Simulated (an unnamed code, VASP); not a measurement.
**SnTeS: VASP beside the unnamed code**

One calculation is typed for both programs; each brings its own data sets. How far apart do they land? The cell is taken from a series of runs on this material, whose earlier steps may have relaxed, scaled, displaced or heated it; both programs get it as it stands.

Method: plane waves, with VASP 6.6.1 beside it; PBE, in the unnamed code.

## Step 1: The starting structure

The cell holds 3 atoms: 1 Sn, 1 S and 1 Te. Its edges and angles: a = 4.051 Å, b = 4.051 Å, c = 30.000 Å, α = 90.0°, β = 90.0°, γ = 120.0°. Vacuum lies along c.

## Step 2: unnamed code: zone-centre phonons, PBE, pair 1

The unnamed code runs on its PAW soft_1 files.

Second derivatives magnify differences that forces hide, and they need a tight electronic threshold.

Input file input.yaml:

```yaml
crystal:
  lattice:
    - [4.0508948915, 0.0, 0.0]
    - [-2.0254474457, 3.5081778841, 0.0]
    - [0.0, 0.0, 30.0]
  atoms:
    - { symbol: Sn, position: [0.0, 0.0, 0.3367611714] }
    - { symbol: S, position: [0.3333333333, 0.6666666667, 0.3828900084] }
    - { symbol: Te, position: [0.6666666667, 0.3333333333, 0.2770154869] }
  periodic: [true, true, false]
kpoints:
  mp_grid: { grid: [12, 12, 1] }
hamiltonian:
  xc: pbe
  pseudopotentials: { kind: paw, paw: { folder: soft_1 } }
scf:
  occupations: { method: methfessel_paxton, width: 0.2 }
output:
  eigenvalues: true
phonons:
  method: dfpt
```

Command:

```console
$ dft run input.yaml --threads 8 --pin off --max-ram 16384MiB --backend cpu --events-out ev --progress --plain --runs-dir out
```

Numbers of over 12 decimals in the logs are rounded to 6 here.

What it wrote:

```text
Engine: dft, aarch64-unknown-linux-gnu
Pseudopotentials: kind: paw
Pseudopotential: Sn, paw, valence charge 14, recommended cutoff 420 eV (normal), soft_1/Sn.paw
Pseudopotential: S, paw, valence charge 6, recommended cutoff 420 eV (normal), soft_1/S.paw
Pseudopotential: Te, paw, valence charge 16, recommended cutoff 420 eV (normal), soft_1/Te.paw
Functional definition: PBE
  parameter kappa = 0.804
  parameter beta = 0.066725
  exchange = pbe_x(kappa = kappa, mu = beta*pi^2/3)
  correlation = pbe_c(beta = beta)
Crystal: 3 atoms, lattice volume = 426.338 Å³
Basis set: ecut = 420 eV, 8345 PW (Γ), exchange–correlation on 60×60×432 points (8 copies of the dense FFT grid, shifted against one another)
Bands: 22, of which v1, the nominal top of the filled ones, is band 18 counted from 1 (17 counted from 0)
Symmetry: 6 space group operations
k-points: 43 of 144 (irreducible under 2 space group operations, time reversal used)
Non-local potential: Sn, projectors of the file, l = 0: 2, l = 1: 2, l = 2: 2, l = 3: 1
Non-local potential: S, projectors of the file, l = 0: 2, l = 1: 2, l = 2: 1
Non-local potential: Te, projectors of the file, l = 0: 2, l = 1: 2, l = 2: 2, l = 3: 1
PAW form: soft (Blöchl's): semilocal exchange-correlation on the pseudo side does not see the compensation charge
PAW one-centre angular grid: Sn, 590 points (default); XC on 64 Gauss nodes
PAW one-centre angular grid: S, 110 points (default); XC on 64 Gauss nodes
PAW one-centre angular grid: Te, 590 points (default); XC on 64 Gauss nodes
Initial density: superposition of atomic densities (neutral atoms: chi_scale 0, normalization atom)
Initial wavefunctions: pseudopotential atomic-orbital guess
Functional: x = pbe(κ = 0.804, μ = 0.219515), c = pbe(β = 0.066725)
SCF iter   1: F=—  HF=-13907.166755 eV  |F-HF|=—  |Δ(HF+E_count)|=         —  Δρ=1.40e-2  dr2=1.88e0  ethr=3.10e-3  ⟨swp⟩=13.7  Hψ=7609  notcnv=0
preconditioner: auto → LDOS  [metal: Δε(μ)=0.050 eV  Ē_g=8.640 eV  σ=0.200 eV  W_gap=0.21  n_scr=34 (ndim 8)  ℏωp=7.2 eV  f_vac=0.758  D(μ)=0.81/eV (n_scr^D=4)  β→1.0]
SCF iter   2: F=—  HF=-13907.272361 eV  |F-HF|=—  |Δ(HF+E_count)|=   1.06e-1  S|Δr|=    0.00e0  Δρ=1.44e-2  dr2=3.93e0  ethr=3.10e-3  ⟨swp⟩=4.1  Hψ=2352  notcnv=0
SCF iter   3: F=—  HF=-13906.986906 eV  |F-HF|=—  |Δ(HF+E_count)|=   2.85e-1  S|Δr|=    0.00e0  Δρ=5.90e-3  dr2=2.44e0  ethr=3.10e-3  ⟨swp⟩=4.3  Hψ=2384  notcnv=0
SCF iter   4: F=—  HF=-13906.802647 eV  |F-HF|=—  |Δ(HF+E_count)|=   1.84e-1  S|Δr|=    0.00e0  Δρ=2.41e-3  dr2=3.15e-1  ethr=3.10e-3  ⟨swp⟩=2.6  Hψ=1335  notcnv=0
SCF iter   5: F=—  HF=-13906.772896 eV  |F-HF|=—  |Δ(HF+E_count)|=   2.98e-2  S|Δr|=    0.00e0  Δρ=3.98e-4  dr2=6.09e-3  ethr=8.74e-4  ⟨swp⟩=1.9  Hψ=1568  notcnv=0
SCF iter   6: F=—  HF=-13906.772364 eV  |F-HF|=—  |Δ(HF+E_count)|=   5.32e-4  S|Δr|=    0.00e0  Δρ=1.26e-4  dr2=1.45e-4  ethr=1.69e-5  ⟨swp⟩=2.7  Hψ=1586  notcnv=0
SCF iter   7: F=—  HF=-13906.772458 eV  |F-HF|=—  |Δ(HF+E_count)|=   9.33e-5  S|Δr|=    0.00e0  Δρ=3.83e-5  dr2=9.68e-6  ethr=4.03e-7  ⟨swp⟩=3.8  Hψ=2305  notcnv=0
SCF iter   8: F=—  HF=-13906.772456 eV  |F-HF|=—  |Δ(HF+E_count)|=   1.17e-6  S|Δr|=    0.00e0  Δρ=6.87e-6  dr2=4.23e-7  ethr=2.69e-8  ⟨swp⟩=3.6  Hψ=2138  notcnv=0
SCF iter   9: F=—  HF=-13906.772508 eV  |F-HF|=—  |Δ(HF+E_count)|=   5.11e-5  S|Δr|=    0.00e0  Δρ=2.25e-6  dr2=2.83e-8  ethr=1.17e-9  ⟨swp⟩=3.6  Hψ=2049  notcnv=0
SCF iter  10: F=—  HF=-13906.772508 eV  |F-HF|=—  |Δ(HF+E_count)|=   2.70e-8  S|Δr|=    0.00e0  Δρ=8.83e-7  dr2=8.34e-9  ethr=7.87e-11  ⟨swp⟩=3.8  Hψ=2017  notcnv=0
SCF iter  11: F=—  HF=-13906.772508 eV  |F-HF|=—  |Δ(HF+E_count)|=   1.47e-9  S|Δr|=    0.00e0  Δρ=1.73e-7  dr2=1.80e-10  ethr=2.32e-11  ⟨swp⟩=3.5  Hψ=2023  notcnv=0
SCF iter  12: F=—  HF=-13906.772508 eV  |F-HF|=—  |Δ(HF+E_count)|=  8.15e-10  S|Δr|=    0.00e0  Δρ=4.61e-8  dr2=1.20e-11  ethr=1.00e-12  ⟨swp⟩=3.1  Hψ=1924  notcnv=0
SCF iter  13: F=-13906.772508 eV  HF=-13906.772508 eV  |F-HF|=2.55e-11  |Δ(HF+E_count)|=  3.26e-10  S|Δr|=    0.00e0  Δρ=1.50e-8  dr2=8.06e-13  ethr=1.00e-12  ⟨swp⟩=14.0  Hψ=6998  notcnv=0
SCF 1 converged in 13 iterations: F = -13906.772508 eV  dr2 = 8.06e-13
  greatest PAW one-centre occupation: 0.998 electrons in one spin orbital (limit 2), on the Te atom at site 2 (counted from 0), in its partial waves of l = 2
DFPT response loops at Γ: preconditioner auto → none (partly filled bands, converged f_vac=0.763); β = 0.50; Broyden in place of MSR1
SCF converged after 13 iterations
Stability not checked: this state was not tested for a lower state beside it, because cold or Methfessel-Paxton smearing, or corrected tetrahedra, fill the levels in a way that the test cannot read (fill_not_monotonic; see scf.lower_state_search)
Free energy (F): -13906.772508 eV
Harris-Foulkes:  -13906.772508 eV  (|F-HF|=2.55e-11)
Internal energy: -13906.773000 eV  (E = F + TS)
E sigma→0 (E₀):  -13906.772631 eV
Entropy (-TS):   0.000492 eV (0.164 meV/atom)
Fermi energy:    -5.560274 eV
--- Per-component energies (eV) ---
  E_band       = -857.490190
  E_kinetic    = 442.137200
  E_local      = -52451.834550  (includes V_loc(G=0)·N_el)
  E_nonlocal   = 245.142322
  E_hartree    = 25949.964008
  E_xc         = -334.331279
  E_vxc        = -261.075130  (∫ρ·V_xc dr)
  E_paw        = -9650.918161  (= ΣΔE_a)
  E_vpaw       = -731.788460  (= ΣTr[D̂ρ^β])
  E_aug_tail   = 0.000391  (compensation charges beyond the density's cutoff)
  E_ewald      = 21893.067068
  E_smearing   = 0.000492  (= −TS)
  E_closure    = -0.000000  (closes the sum)
  Σ components = -13906.772508   (vs F -13906.772508, Δ=0.00e0)
--- Band table (eV; the first three rows and the last of 43) ---
  k-point 0: bands = [... 14 lower, -7.2730, -6.8223, -5.5736, -5.5736, -5.2201, -2.9341, -2.0188, -2.0188]
  k-point 1: bands = [... 14 lower, -7.3734, -6.8012, -6.0974, -5.6179, -4.8723, -2.6140, -2.0140, -1.8728]
  k-point 2: bands = [... 14 lower, -7.6218, -6.9695, -6.7066, -5.7370, -4.5279, -2.6070, -1.5152, -1.3710]
  k-point 42: bands = [... 14 lower, -9.0382, -8.2165, -6.9993, -6.3630, -4.5314, -1.5301, -0.9022, -0.5075]
--- Phonons (Γ-DFPT): 6 representative perturbations + reference, on 43 of 144 k-points (Σ response iterations 27) ---
  k mesh reduced under 2 symmetry operations, with k and −k counted as one. Each operation leaves every solved perturbation unchanged. A smaller set is not used because it would not reduce the number of displacements times k-points to solve
  ASR residual: 3.386e-5 → 0.000e0 eV/Å²; symmetrization residual: 2.158e-5 eV/Å²
  ASR residual per site (eV/Å²): 6.81e-6 2.85e-5 3.39e-5
  Γ frequencies (cm⁻¹): 0.00 0.00 0.00 87.14 87.14 128.94 128.94 139.88 261.74
  non-analytic LO–TO correction: not included (Born effective charges unavailable; polar crystals: no LO–TO splitting at Γ)
```

Wall time 93 s (8 threads of Arm Neoverse N1, shared host); peak memory 2 GiB.

The column dr2 measures how far the density is from self-consistency, as an energy; F and HF (Harris–Foulkes) agree once it is small.

[end of part 1 of 3]

[Lines on the potential files, build, host, timing and source positions are cut from VASP's logs without a mark.]

[Logs are printed without paths, hosts, clocks, repeated set-up lines and the standing remarks that a program may print on its own settings, such as how far it seeks lower states.]

[Hosts, paths, dates, database ids (printed as entryN), source tags and the programs' standing remarks are cut or masked in the printed files.]

[VASP runs that did not converge can be left out without a line of their own.]
